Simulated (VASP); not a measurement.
TaO2: single point with LDA+U

TaO2:

```
Ta O
1.0
     1.52804    0.88222    4.61985
    -1.52804    0.88222    4.61985
     0.00000   -1.76443    4.61985
Ta O
1 2
Direct
  0.00000 0.00000 0.00000
  0.25200 0.25200 0.25200
  0.74800 0.74800 0.74800
```

The cell was built by a generator and needn't be a form met in nature.

| Item | Value |
| --- | --- |
| Program | VASP 6.6.1 |
| Task | single point |
| Functional | LDA |
| Potentials or basis | VASP PAW LDA potentials, release 64 (Ta_pv, O) |
| Cutoff | 520 eV |
| k mesh | 7 × 7 × 7 |
| Occupations | gaussian, width 0.05 eV |
| Spin | collinear spin, zero start |
| Starting moments | [0.0, 0.0, 0.0] μB |
| Hubbard terms | Ta d U = 8 eV |
| Further INCAR settings | ALGO = Normal; EDIFF = 1e-07; NBANDS = 22 |

```yaml
Pressure: 1.8 GPa
Largest_force: 0.219 eV/Å
Band_gap_on_the_k_mesh: none (metal or under the smearing width)
Net_moment: 0.00 μB per cell
Valence_electrons_inside_the_program's_atomic_spheres: Ta 8.57; O 5.03
```

Forces in eV/Å, atoms in the order of the input:
```
Ta   0.000  0.000  0.000
O    0.000  0.000  0.219
O    0.000  0.000 -0.219
```

Stress tensor (GPa, compression positive):
```
 4.50  0.00  0.00
 0.00  4.50  0.00
 0.00  0.00 -3.56
```

Levels at points of the mesh, in eV from the Fermi level:
Spin up:
| k point | band 7 | band 8 | band 9 | band 10 | band 11 | band 12 | band 13 | band 14 | band 15 | band 16 |
| --- | --- | --- | --- | --- | --- | --- | --- | --- | --- | --- |
| (0.00, 0.00, 0.00) | -7.52 | -7.52 | -4.64 | -4.64 | -4.19 | 0.26 | 0.26 | 1.32 | 2.03 | 4.97 |
Spin down:
```csv
k point,band 9,band 10,band 11,band 12,band 13,band 14
"(0.00, 0.00, 0.00)",-4.64,-4.64,-4.19,0.26,0.26,1.32
```

Eigenvalues of the final occupation matrices:
```csv
site,spin,trace,eigenvalues
site 1 d,1,1.00,0.15 0.20 0.20 0.22 0.22
site 1 d,2,1.00,0.15 0.20 0.20 0.22 0.22
```

Wall time 92 s on 1 thread of Intel(R) Xeon(R) Platinum 8488C (Sapphire Rapids), with other jobs on the host, peak memory 0.24 GiB.

The run has no spin-orbit coupling, so splittings on Ta are missing.
